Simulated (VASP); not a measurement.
# SiPb (rocksalt type (invented)) (Fm-3m) in VASP: notebook, part 2 of 2

VASP 6.6.1.

## 3. Relaxation of cell and atoms, LDA

This run uses another cell than the first one, of 23.51 Å³/atom.

INCAR reads:

```
SYSTEM = SiPb
ALGO = Normal ; EDIFF = 1E-6
EDIFFG = -0.005 ; ENCUT = 600
IBRION = 2 ; ISIF = 3
ISMEAR = 0 ; LASPH = .True.
LCHARG = .False. ; LREAL = .False.
LWAVE = .False. ; NELM = 100
NSW = 100 ; PREC = Accurate
SIGMA = 0.1
```

KPOINTS reads:

```
k-points
0
Gamma
  12 12 12
  0 0 0
```

POSCAR reads:

```
SiPb
1.0
    0.0000000000      2.8648494137      2.8648494137
    2.8648494137      0.0000000000      2.8648494137
    2.8648494137      2.8648494137      0.0000000000
Pb Si
1 1
Direct
    0.0000000000      0.0000000000      0.0000000000
    0.5000000000      0.5000000000      0.5000000000
```

Potentials or basis: VASP PAW LDA potentials, release 64 (Pb_d, Si).

Command:

```bash
$ cat potpaw_LDA.64/Pb_d/POTCAR potpaw_LDA.64/Si/POTCAR > POTCAR
$ mpirun -np 1 vasp_std > vasp.out
```

OUTCAR:

```text
SYSTEM = SiPb
   EDIFF = 1E-6
   EDIFFG = -0.005
   ENCUT = 600
   IBRION = 2
   ISIF = 3
   ISMEAR = 0
   LASPH = .True.
   LREAL = .False.
   NELM = 100
   NSW = 100
   PREC = Accurate

 ion  position               nearest neighbor table
   1  0.000  0.000  0.000-   2 2.86   2 2.86   2 2.86   2 2.86   2 2.86   2 2.86
   2  0.500  0.500  0.500-   1 2.86   1 2.86   1 2.86   1 2.86   1 2.86   1 2.86

  LATTYP: Found a face centered cubic cell.
 ALAT       =     5.7296988274

  Lattice vectors:

 A1 = (   0.0000000000,   2.8648494137,   2.8648494137)
 A2 = (   2.8648494137,   0.0000000000,   2.8648494137)
 A3 = (   2.8648494137,   2.8648494137,   0.0000000000)

Analysis of symmetry for initial positions (statically):
=====================================================================
 Subroutine PRICEL returns:
 Original cell was already a primitive cell.

 Routine SETGRP: Setting up the symmetry group for a
 face centered cubic supercell.

 Subroutine GETGRP returns: Found 48 space group operations
 (whereof 48 operations were pure point group operations)
 out of a pool of 48 trial point group operations.

The static configuration has the point symmetry O_h .

Analysis of symmetry for dynamics (positions and initial velocities):
=====================================================================
 Subroutine PRICEL returns:
 Original cell was already a primitive cell.

 Routine SETGRP: Setting up the symmetry group for a
 face centered cubic supercell.

 Subroutine GETGRP returns: Found 48 space group operations
 (whereof 48 operations were pure point group operations)
 out of a pool of 48 trial point group operations.

The dynamic configuration has the point symmetry O_h .

 Subroutine INISYM returns: Found 48 space group operations
 (whereof 48 operations are pure point group operations),
 and found     1 'primitive' translations

----------------------------------------------------------------------------------------

                                     Primitive cell

  volume of cell :      47.0257

  direct lattice vectors                    reciprocal lattice vectors
     0.000000000  2.864849414  2.864849414    -0.174529243  0.174529243  0.174529243
     2.864849414  0.000000000  2.864849414     0.174529243 -0.174529243  0.174529243
     2.864849414  2.864849414  0.000000000     0.174529243  0.174529243 -0.174529243

  length of vectors
     4.051508895  4.051508895  4.051508895     0.302293517  0.302293517  0.302293517

  position of ions in fractional coordinates (direct lattice)
     0.000000000  0.000000000  0.000000000
     0.500000000  0.500000000  0.500000000

  ion indices of the primitive-cell ions
   primitive index   ion index
                 1           1
                 2           2

----------------------------------------------------------------------------------------

 KPOINTS: k-points

Automatic generation of k-mesh.
 Grid dimensions read from file:
 generate k-points for:   12   12   12

 Generating k-lattice:

[... 45 lines left out ...]
   total plane-waves  NPLWV =  32768
   dimension x,y,z NGX =    32 NGY =   32 NGZ =   32
   dimension x,y,z NGXF=    64 NGYF=   64 NGZF=   64
   ions per type =               1   1
   NGX,Y,Z   is equivalent  to a cutoff of  13.13, 13.13, 13.13 a.u.
   NGXF,Y,Z  is equivalent  to a cutoff of  26.26, 26.26, 26.26 a.u.
 SYSTEM =  SiPb
   PREC   = accura    normal or accurate (medium, high low for compatibility)
   ISTART =      0    job   : 0-new  1-cont  2-samecut
   ICHARG =      2    charge: 1-file 2-atom 10-const
   ISPIN  =      1    spin polarized calculation?
   LNONCOLLINEAR =      F non collinear calculations
   LSORBIT =      F    spin-orbit coupling
   LASPH  =      T    aspherical Exc in radial PAW
   ENCUT  =  600.0 eV  44.10 Ry    6.64 a.u.   8.09  8.09  8.09*2*pi/ulx,y,z
   NELM   =    100;   NELMIN=  2; NELMDL= -5     # of ELM steps
   EDIFF  = 0.1E-05   stopping-criterion for ELM
   LREAL  =      F    real-space projection
   EDIFFG = -.5E-02   stopping-criterion for IOM
   NSW    =    100    number of steps for IOM
   IBRION =      2    ionic relax: 0-MD 1-quasi-New 2-CG
   NFREE  =      1    steps in history (QN), initial steepest desc. (CG)
   ISIF   =      3    stress and relaxation
   ISYM   =      2    0-nonsym 1-usesym 2-fastsym
   POTIM  = 0.5000    time-step for ionic-motion
   TEBEG  =    0.0;   TEEND  =   0.0 temperature during run
   PSTRESS=    0.0 pullay stress
   NELECT =      18.0000    total number of electrons
   NUPDOWN=      -1.0000    fix difference up-down
   EMIN   =  10.00;   EMAX   =-10.00  energy-range for DOS
   EFERMI =   0.00;   METHOD = LEGACY
   ISMEAR =     0;   SIGMA  =   0.10  broadening in eV -4-tet -1-fermi 0-gaus
   EFERMI_NEDOS =   21; number of points for ismear=-14 and -15
   IALGO  =     38    algorithm
   IMIX   =      4    mixing-type and parameters
     AMIX     =   0.40;   BMIX     =  1.00
     AMIX_MAG =   1.60;   BMIX_MAG =  1.00
  volume/ion in A,a.u.               =      23.51       158.67
  Fermi-wavevector in a.u.,A,eV,Ry     =   1.188650  2.246222 19.223508  1.412888
  Thomas-Fermi vector in A             =   2.324774
   LORBIT       =      0    0 simple, 1 ext, 2 COOP (PROOUT), +10 PAW based schemes
   GGA     = CA    functional components
   LHFCALC =     F    Hartree Fock is set to
   AEXX    =    0.0000 exact exchange contribution
   IVDW    =     0    specifies the selected vdW correction
   LEPSILON=     F    determine dielectric tensor
   LRPA    =     F    only Hartree local field effects (RPA)
 conjugate gradient relaxation of ions
 non-spin polarized calculation
 Gauss-broadening in eV      SIGMA  =   0.10
  energy-cutoff  :      600.00
  volume of cell :       47.03
 maximum number of plane-waves:      1592
   NGX = 17   NGY = 17   NGZ = 17

--------------------------------------- Ionic step        1  -------------------------------------------

 number of electron      18.0000001 magnetization

 Free energy of the ion-electron system (eV)
  ---------------------------------------------------
  ext. energy  EPLUGINS =         0.00000000
  ---------------------------------------------------
  free energy    TOTEN  =        -9.25208645 eV

  energy without entropy =       -9.24700607  energy(sigma->0) =       -9.24954626

------------------------ aborting loop because EDIFF is reached ----------------------------------------

  FORCE on cell =-STRESS in cart. coord.  units (eV):
  Direction    XX          YY          ZZ          XY          YZ          ZX
  --------------------------------------------------------------------------------------
  -------------------------------------------------------------------------------------
  Total       -0.0822953     -0.0822953     -0.0822953      0.0000000      0.0000000     -0.0000000
  in kB       -2.8038209     -2.8038209     -2.8038209      0.0000000      0.0000000     -0.0000000
  external PRESSURE =      -2.8038209 kB  Pullay stress =       0.0000000 kB
[... 95 lines left out ...]
--------------------------------------- Ionic step        4  -------------------------------------------

 number of electron      18.0000001 magnetization

 Free energy of the ion-electron system (eV)
  ---------------------------------------------------
  ext. energy  EPLUGINS =         0.00000000
  ---------------------------------------------------
  free energy    TOTEN  =        -9.25226021 eV

  energy without entropy =       -9.24722192  energy(sigma->0) =       -9.24974106

 E-fermi :   7.2225     XC(G=0): -10.5001

 val. band max:        7.1100539974   @ k =   0.5000   0.0833   0.0000
 cond. band min:       7.2297873376   @ k =   0.4167   0.2500   0.0833
 fundamental gap:      0.1197333402
 Fermi energy:         7.2225012801

 k-point     1 :       0.0000    0.0000    0.0000
  band No.  band energies     occupation
      1      -9.5561      2.00000
      2      -9.5561      2.00000
      3      -9.5185      2.00000
      4      -9.5185      2.00000
      5      -9.5185      2.00000
      6      -5.0109      2.00000
      7       6.3637      2.00000
      8       7.3258      0.14388
      9       7.3258      0.14388
     10       7.3258      0.14388
     11      13.4524      0.00000
     12      13.4524      0.00000
     13      13.4524      0.00000
[... 354 lines left out ...]
  band No.  band energies     occupation
      1      -9.6083      2.00000
      2      -9.5772      2.00000
      3      -9.5048      2.00000
      4      -9.4626      2.00000
      5      -9.4485      2.00000
      6      -1.8851      2.00000
      7      -0.6071      2.00000
      8       5.1857      2.00000
      9       6.9842      1.99925
     10       7.7573      0.00000
     11      10.4819      0.00000
     12      11.1867      0.00000
     13      13.1216      0.00000

 [... further k-points ...]
[... 5 lines left out ...]
  --------------------------------------------------------------------------------------
  -------------------------------------------------------------------------------------
  Total       -0.0055192     -0.0055192     -0.0055192     -0.0000000     -0.0000000      0.0000000
  in kB       -0.1887285     -0.1887285     -0.1887285     -0.0000000     -0.0000000      0.0000000
  external PRESSURE =      -0.1887285 kB  Pullay stress =       0.0000000 kB
[... 17 lines left out ...]
  FREE ENERGIE OF THE ION-ELECTRON SYSTEM (eV)
  ---------------------------------------------------
  free  energy   TOTEN  =        -9.2522602110 eV

  energy  without entropy=       -9.2472219170  energy(sigma->0) =       -9.24974106

 reached required accuracy - stopping structural energy minimisation
```

OSZICAR:

```text
N       E                     dE             d eps       ncg     rms          rms(c)
DAV:   1     0.134094103532E+03    0.13409E+03   -0.95200E+03  1885   0.162E+03
DAV:   2    -0.172870721265E+01   -0.13582E+03   -0.13200E+03  1912   0.360E+02
DAV:   3    -0.915086148219E+01   -0.74222E+01   -0.73194E+01  2500   0.926E+01
[... 24 lines left out ...]
       N       E                     dE             d eps       ncg     rms          rms(c)
DAV:   1    -0.925232752374E+01   -0.62280E-04   -0.21065E-03  2397   0.945E-01    0.419E-02
DAV:   2    -0.925226889836E+01    0.58625E-04   -0.12745E-04  2312   0.242E-01    0.151E-02
DAV:   3    -0.925226029463E+01    0.86037E-05   -0.34252E-05  2277   0.117E-01    0.166E-03
DAV:   4    -0.925226021101E+01    0.83622E-07   -0.76101E-07  1031   0.920E-03
   4 F= -.92522602E+01 E0= -.92497411E+01  d E =-.173756E-03
```

CONTCAR:

```text
SiPb
   1.00000000000000
     0.0000000000000000    2.8613559489450551    2.8613559489450551
     2.8613559489450551    0.0000000000000000    2.8613559489450551
     2.8613559489450551    2.8613559489450551   -0.0000000000000000
  Pb              Si
     1     1
Direct
     0.0000000000000000    0.0000000000000000    0.0000000000000000
     0.5000000000000000    0.5000000000000000    0.5000000000000000

  0.00000000E+00  0.00000000E+00  0.00000000E+00
  0.00000000E+00  0.00000000E+00  0.00000000E+00
```

It took 46 s on 1 thread of Intel Xeon Platinum 8488C (Sapphire Rapids), shared host; peak memory 0.2 GiB.

Results:

```yaml
Free_energy: -9.2523 eV
Relaxed_volume: 23.43 Å³/atom
Relaxed_cell: a = 4.047 Å, b = 4.047 Å, c = 4.047 Å, α = 60.00°, β = 60.00°, γ = 60.00°
Space_group_after_relaxing_to_0.1_Å: Fm-3m (No. 225)
Energy_gained_by_relaxing: 0.1 meV/atom
Ionic_steps: 4
Pressure_after_relaxing: 0.0 GPa
Band_gap_on_the_k_mesh: zero (bands 9 and 10 overlap by 3.65 eV)
```

The path:
```tsv
step	energy change (eV)	largest force (eV/Å)	pressure (GPa)	volume (Å³)
1	0.0000	0.0000	-0.28	47.03
2	-0.0002	0.0000	0.11	46.75
3	-0.0002	0.0000	0.05	46.82
4	-0.0002	0.0000	-0.02	46.85
```

Final structure:
```yaml
crystal:
  lattice:
    - [0.00000, 2.86136, 2.86136]
    - [2.86136, 0.00000, 2.86136]
    - [2.86136, 2.86136, 0.00000]
  atoms:
    - { symbol: Pb, position: [0.00000, 0.00000, 0.00000] }
    - { symbol: Si, position: [0.50000, 0.50000, 0.50000] }
```

Caveat: spin-orbit coupling is left out, which moves the levels of the heavy elements.
